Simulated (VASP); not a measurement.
# RuRh2 (I4/mcm) in VASP: single point with r2SCAN

Aim: the single point of RuRh2 with r2SCAN.

Program: VASP 6.6.1. These are calculated values, not measurements. Logs are shortened: lines on timing, memory, paths and dates and some standing lists are left out, and cuts for length are marked.

### Step 1. The structure

Symmetry: I4/mcm, No. 140, tetragonal system. The conventional cell has a = 5.349 Å, b = 5.349 Å, c = 4.766 Å, α = 90.00°, β = 90.00°, γ = 90.00°. Rh (site symmetry m2m) is surrounded by 4 Ru at 2.33 Å and 1 Rh at 2.50 Å. Ru (site symmetry 422) has 8 Rh at 2.33 Å and 2 Ru at 2.38 Å as nearest neighbours.

The cell was built by a generator and needn't be a form met in nature.

### Step 2. Single point, r2SCAN, collinear spin, typed start

POSCAR

```
RuRh2
1.0
   -2.6743255900      2.6743255900      2.3829918700
    2.6743255900     -2.6743255900      2.3829918700
    2.6743255900      2.6743255900     -2.3829918700
Rh Ru
4 2
Direct
    0.6650000000      0.1650000000      0.8300000000
    0.1650000000      0.3350000000      0.5000000000
    0.3350000000      0.8350000000      0.1700000000
    0.8350000000      0.6650000000      0.5000000000
    0.2500000000      0.2500000000      0.0000000000
    0.7500000000      0.7500000000      0.0000000000
```

INCAR.step1

```
PREC = Accurate ; ENCUT = 520
ISMEAR = -1 ; SIGMA = 0.0749
LREAL = F ; LASPH = T
NELM = 150 ; ISPIN = 2
MAGMOM = 1 1 1 1 2 2 ; LMAXMIX = 4
NBANDS = 57 ; GGA = PE
ALGO = Normal ; EDIFF = 1E-4
LWAVE = T ; LCHARG = F
```

INCAR.step2

```
PREC = Accurate ; ENCUT = 520
EDIFF = 1E-7 ; ISMEAR = -1
SIGMA = 0.0749 ; LREAL = F
LASPH = T ; NELM = 150
ALGO = Normal ; ISIF = 2
LWAVE = F ; LCHARG = F
ISPIN = 2 ; MAGMOM = 1 1 1 1 2 2
LORBIT = 11 ; LMAXMIX = 4
METAGGA = R2SCAN ; LMIXTAU = T
NBANDS = 57 ; ISTART = 1
```

KPOINTS

```
regular mesh
0
Gamma
  5 5 5
```

Potentials or basis: VASP PAW PBE potentials, release 64 (Rh_pv, Ru_pv).

Launch:

```sh
$ cat potpaw_PBE.64/Rh_pv/POTCAR potpaw_PBE.64/Ru_pv/POTCAR > POTCAR
$ cp INCAR.step1 INCAR
$ mpirun -np 1 vasp_std > vasp.out
$ cp INCAR.step2 INCAR
$ mpirun -np 1 vasp_std > vasp.out
```

OUTCAR:

```text
PREC = Accurate
   ENCUT = 520
   EDIFF = 1E-7
   ISMEAR = -1
   LREAL = F
   LASPH = T
   NELM = 150
   ISIF = 2
   ISPIN = 2
   LORBIT = 11
   METAGGA = R2SCAN
   ISTART = 1

 ion  position               nearest neighbor table
   1  0.665  0.165  0.830-   5 2.33   6 2.33   5 2.33   6 2.33   3 2.50   3 2.71   3 2.71   2 2.82
                             4 2.82   4 2.82   2 2.82   4 2.97   2 2.97   2 2.97   4 2.97
   2  0.165  0.335  0.500-   5 2.33   5 2.33   6 2.33   6 2.33   4 2.50   4 2.71   4 2.71   3 2.82
                             1 2.82   3 2.82   1 2.82   3 2.97   1 2.97   1 2.97   3 2.97
   3  0.335  0.835  0.170-   5 2.33   6 2.33   5 2.33   6 2.33   1 2.50   1 2.71   1 2.71   2 2.82
                             4 2.82   4 2.82   2 2.82   4 2.97   2 2.97   2 2.97   4 2.97
   4  0.835  0.665  0.500-   6 2.33   6 2.33   5 2.33   5 2.33   2 2.50   2 2.71   2 2.71   1 2.82
                             1 2.82   3 2.82   3 2.82   3 2.97   1 2.97   1 2.97   3 2.97
   5  0.250  0.250  0.000-   3 2.33   1 2.33   2 2.33   3 2.33   2 2.33   1 2.33   4 2.33   4 2.33
                             6 2.38   6 2.38
   6  0.750  0.750  0.000-   3 2.33   1 2.33   3 2.33   4 2.33   4 2.33   1 2.33   2 2.33   2 2.33
                             5 2.38   5 2.38

  LATTYP: Found a body centered tetragonal cell.
 ALAT       =     5.3486511800
 C/A-ratio  =     0.8910627333

  Lattice vectors:

 A1 = (  -2.6743255900,   2.6743255900,   2.3829918700)
 A2 = (   2.6743255900,  -2.6743255900,   2.3829918700)
 A3 = (   2.6743255900,   2.6743255900,  -2.3829918700)

Analysis of symmetry for initial positions (statically):
=====================================================================
 Subroutine PRICEL returns:
 Original cell was already a primitive cell.

 Routine SETGRP: Setting up the symmetry group for a
 body centered tetragonal supercell.

 Subroutine GETGRP returns: Found 16 space group operations
 (whereof  8 operations were pure point group operations)
 out of a pool of 16 trial point group operations.

The static configuration has the point symmetry C_4h.
 The point group associated with its full space group is D_4h.

Analysis of symmetry for dynamics (positions and initial velocities):
=====================================================================
 Subroutine PRICEL returns:
 Original cell was already a primitive cell.

 Routine SETGRP: Setting up the symmetry group for a
 body centered tetragonal supercell.

 Subroutine GETGRP returns: Found 16 space group operations
 (whereof  8 operations were pure point group operations)
 out of a pool of 16 trial point group operations.

The dynamic configuration has the point symmetry C_4h.
 The point group associated with its full space group is D_4h.

Analysis of structural, dynamic, and magnetic symmetry:
=====================================================================
 Subroutine PRICEL returns:
 Original cell was already a primitive cell.

 Routine SETGRP: Setting up the symmetry group for a
 body centered tetragonal supercell.

 Subroutine GETGRP returns: Found 16 space group operations
 (whereof  8 operations were pure point group operations)
 out of a pool of 16 trial point group operations.

The overall configuration has the point symmetry C_4h.
 The point group associated with its full space group is D_4h.

 Subroutine INISYM returns: Found 16 space group operations
 (whereof  8 operations are pure point group operations),
 and found     1 'primitive' translations

----------------------------------------------------------------------------------------

                                     Primitive cell

  volume of cell :      68.1728

  direct lattice vectors                    reciprocal lattice vectors
    -2.674325590  2.674325590  2.382991870     0.000000000  0.186963024  0.209820271
     2.674325590 -2.674325590  2.382991870     0.186963024  0.000000000  0.209820271
     2.674325590  2.674325590 -2.382991870     0.186963024  0.186963024  0.000000000

  length of vectors
     4.470199657  4.470199657  4.470199657     0.281033305  0.281033305  0.264405644

  position of ions in fractional coordinates (direct lattice)
     0.665000000  0.165000000  0.830000000
     0.165000000  0.335000000  0.500000000
     0.335000000  0.835000000  0.170000000
     0.835000000  0.665000000  0.500000000
     0.250000000  0.250000000  0.000000000
     0.750000000  0.750000000  0.000000000

  ion indices of the primitive-cell ions
   primitive index   ion index
                 1           1
                 2           2
                 3           3
                 4           4
                 5           5
                 6           6

----------------------------------------------------------------------------------------

 KPOINTS: regular mesh

Automatic generation of k-mesh.
 Grid dimensions read from file:
 generate k-points for:    5    5    5

 Generating k-lattice:

  Cartesian coordinates                     Fractional coordinates (reciprocal lattice)
     0.000000000  0.037392605  0.041964054     0.200000000  0.000000000 -0.000000000
     0.037392605  0.000000000  0.041964054     0.000000000  0.200000000 -0.000000000
     0.037392605  0.037392605  0.000000000     0.000000000  0.000000000  0.200000000

  Length of vectors
     0.056206661  0.056206661  0.052881129

  Shift w.r.t. Gamma in fractional coordinates (k-lattice)
     0.000000000  0.000000000  0.000000000

 Subroutine IBZKPT returns following result:
 ===========================================

 Found     18 irreducible k-points:

 Following reciprocal coordinates:
            Coordinates               Weight
  0.000000  0.000000  0.000000      1.000000
  0.200000  0.000000  0.000000      8.000000
  0.400000  0.000000 -0.000000      8.000000
  0.200000  0.200000  0.000000      8.000000
  0.400000  0.200000 -0.000000     16.000000
 -0.400000  0.200000  0.000000     16.000000
[... 10 lines left out ...]
 -0.400000  0.400000  0.400000      4.000000
 -0.400000 -0.400000  0.400000      2.000000
   k-points           NKPTS =     18   k-points in BZ     NKDIM =     18   number of bands    NBANDS=     57
   number of dos      NEDOS =    301   number of ions     NIONS =      6
   total plane-waves  NPLWV =  46656
   dimension x,y,z NGX =    36 NGY =   36 NGZ =   36
   dimension x,y,z NGXF=    72 NGYF=   72 NGZF=   72
   ions per type =               4   2
   NGX,Y,Z   is equivalent  to a cutoff of  13.39, 13.39, 13.39 a.u.
   NGXF,Y,Z  is equivalent  to a cutoff of  26.78, 26.78, 26.78 a.u.
 SYSTEM =  unknown system
   PREC   = accura    normal or accurate (medium, high low for compatibility)
   ISTART =      1    job   : 0-new  1-cont  2-samecut
   ICHARG =      0    charge: 1-file 2-atom 10-const
   ISPIN  =      2    spin polarized calculation?
   LNONCOLLINEAR =      F non collinear calculations
   LSORBIT =      F    spin-orbit coupling
   LASPH  =      T    aspherical Exc in radial PAW
   ENCUT  =  520.0 eV  38.22 Ry    6.18 a.u.   8.31  8.31  8.31*2*pi/ulx,y,z
   NELM   =    150;   NELMIN=  2; NELMDL=  0     # of ELM steps
   EDIFF  = 0.1E-06   stopping-criterion for ELM
   LREAL  =      F    real-space projection
   EDIFFG = 0.1E-05   stopping-criterion for IOM
   NSW    =      0    number of steps for IOM
   IBRION =     -1    ionic relax: 0-MD 1-quasi-New 2-CG
   NFREE  =      0    steps in history (QN), initial steepest desc. (CG)
   ISIF   =      2    stress and relaxation
   ISYM   =      2    0-nonsym 1-usesym 2-fastsym
   POTIM  = 0.5000    time-step for ionic-motion
   TEBEG  =    0.0;   TEEND  =   0.0 temperature during run
   PSTRESS=    0.0 pullay stress
   NELECT =      88.0000    total number of electrons
   NUPDOWN=      -1.0000    fix difference up-down
   EMIN   =  10.00;   EMAX   =-10.00  energy-range for DOS
   EFERMI =   0.00;   METHOD = LEGACY
   ISMEAR =    -1;   SIGMA  =   0.07  broadening in eV -4-tet -1-fermi 0-gaus
   EFERMI_NEDOS =   21; number of points for ismear=-14 and -15
   IALGO  =     38    algorithm
   IMIX   =      4    mixing-type and parameters
     AMIX     =   0.40;   BMIX     =  1.00
     AMIX_MAG =   1.60;   BMIX_MAG =  1.00
  volume/ion in A,a.u.               =      11.36        76.68
  Fermi-wavevector in a.u.,A,eV,Ry     =   1.782510  3.368456 43.230370  3.177343
  Thomas-Fermi vector in A             =   2.846885
   LORBIT       =     11    0 simple, 1 ext, 2 COOP (PROOUT), +10 PAW based schemes
   METAGGA = R2SCAN    functional components
   LHFCALC =     F    Hartree Fock is set to
   AEXX    =    0.0000 exact exchange contribution
   IVDW    =     0    specifies the selected vdW correction
   LEPSILON=     F    determine dielectric tensor
   LRPA    =     F    only Hartree local field effects (RPA)
 spin polarized calculation
  energy-cutoff  :      520.00
  volume of cell :       68.17
 maximum number of plane-waves:      1853
 NGX is ok and might be reduce to    36
   NGX = 17   NGY = 17   NGZ = 17

 number of electron      88.0000015 magnetization      -0.0000367

 number of electron      88.0000015 magnetization       0.0000030

 Free energy of the ion-electron system (eV)
  ---------------------------------------------------
  ext. energy  EPLUGINS =         0.00000000
  ---------------------------------------------------
  free energy    TOTEN  =      -137.68870938 eV

  energy without entropy =     -137.58790698  energy(sigma->0) =     -137.63830818

 E-fermi :  16.0494     XC(G=0): -16.5166

 val. band max:       16.0327233943   @ k =   0.4000   0.2000  -0.0000
 cond. band min:      16.0877855593   @ k =   0.2000   0.2000   0.0000
 fundamental gap:      0.0550621650
 Fermi energy:        16.0493549241

 spin component 1

 k-point     1 :       0.0000    0.0000    0.0000
  band No.  band energies     occupation
      1     -33.5123      1.00000
      2     -33.4002      1.00000
      3     -33.4002      1.00000
      4     -32.9086      1.00000
      5     -32.8806      1.00000
      6     -32.8229      1.00000
[... 1051 lines left out ...]
     55      24.2912      0.00000
     56      24.3153      0.00000
 Fermi energy:        16.0493549241

 spin component 2

 k-point     1 :       0.0000    0.0000    0.0000
  band No.  band energies     occupation
      1     -33.5123      1.00000
      2     -33.4002      1.00000
      3     -33.4002      1.00000
      4     -32.9086      1.00000
      5     -32.8806      1.00000
      6     -32.8229      1.00000
[... 1051 lines left out ...]
     55      24.2912      0.00000
     56      24.3153      0.00000
 [bands above 56 left out]

------------------------ aborting loop because EDIFF is reached ----------------------------------------

  FORCE on cell =-STRESS in cart. coord.  units (eV):
  Direction    XX          YY          ZZ          XY          YZ          ZX
  --------------------------------------------------------------------------------------
  -------------------------------------------------------------------------------------
  Total       59.2930706     59.2930706     51.8486523      0.0000000      0.0000000      0.0000000
  in kB     1393.4885749   1393.4885749   1218.5320115      0.0000000      0.0000000      0.0000000
  external PRESSURE =    1335.1697204 kB  Pullay stress =       0.0000000 kB

 VOLUME and BASIS-vectors are now :
 -----------------------------------------------------------------------------
  energy-cutoff  :      520.00
  volume of cell :       68.17
      direct lattice vectors                 reciprocal lattice vectors
    -2.674325590  2.674325590  2.382991870     0.000000000  0.186963024  0.209820271
     2.674325590 -2.674325590  2.382991870     0.186963024  0.000000000  0.209820271
     2.674325590  2.674325590 -2.382991870     0.186963024  0.186963024  0.000000000

 POSITION                                       TOTAL-FORCE (eV/Angst)
 -----------------------------------------------------------------------------------
      0.88253      3.55685      0.00000        -2.695095     -2.695095     -0.000000
      1.79180      0.88253      0.00000         2.695095     -2.695095     -0.000000
      1.79180     -0.88253      2.38299         2.695095      2.695095      0.000000
      0.88253      1.79180      2.38299        -2.695095      2.695095      0.000000
      0.00000      0.00000      1.19150        -0.000000      0.000000     -0.000000
      0.00000      0.00000      3.57449         0.000000     -0.000000     -0.000000
 -----------------------------------------------------------------------------------
    total drift:                               -0.000000      0.000000     -0.000000

  FREE ENERGIE OF THE ION-ELECTRON SYSTEM (eV)
  ---------------------------------------------------
  free  energy   TOTEN  =      -137.6887093835 eV

  energy  without entropy=     -137.5879069846  energy(sigma->0) =     -137.63830818

 total charge

# of ion       s       p       d       tot
------------------------------------------
    1        0.498   6.414   7.439  14.350
    2        0.498   6.414   7.439  14.350
    3        0.498   6.414   7.439  14.350
    4        0.498   6.414   7.439  14.350
    5        0.571   6.521   6.448  13.541
    6        0.571   6.521   6.448  13.541
--------------------------------------------------
tot          3.136  38.697  42.651  84.484

 magnetization (x)

# of ion       s       p       d       tot
------------------------------------------
    1       -0.000  -0.000   0.000   0.000
    2       -0.000  -0.000   0.000   0.000
    3       -0.000  -0.000   0.000   0.000
    4       -0.000  -0.000   0.000   0.000
    5       -0.000  -0.000   0.000   0.000
    6       -0.000  -0.000   0.000   0.000
--------------------------------------------------
tot         -0.000  -0.000   0.000   0.000
```

Run time: 3.8 min. Hardware: 1 thread of Intel Xeon 6975P-C (Granite Rapids), shared host; peak memory 0.31 GiB.

Results:

```
Free energy                                           : -137.6887 eV
Pressure                                              : 133.5 GPa
Largest force                                         : 3.811 eV/Å
Band gap on the k mesh                                : none (metal or under the smearing width)
Net moment                                            : 0.00 μB per cell
Valence electrons inside the program's atomic spheres : Rh 14.35; Ru 13.54
```

Forces in eV/Å, atoms in the order of the input:
```
Rh  -2.695 -2.695  0.000
Rh   2.695 -2.695  0.000
Rh   2.695  2.695  0.000
Rh  -2.695  2.695  0.000
Ru   0.000  0.000  0.000
Ru   0.000  0.000  0.000
```

Stress tensor (GPa, compression positive):
```
139.35   0.00   0.00
  0.00 139.35   0.00
  0.00   0.00 121.85
```

Caveat: the pressure on the cell as given is tens of GPa; the PAW data sets were made with another functional, which shifts forces and pressure a little.
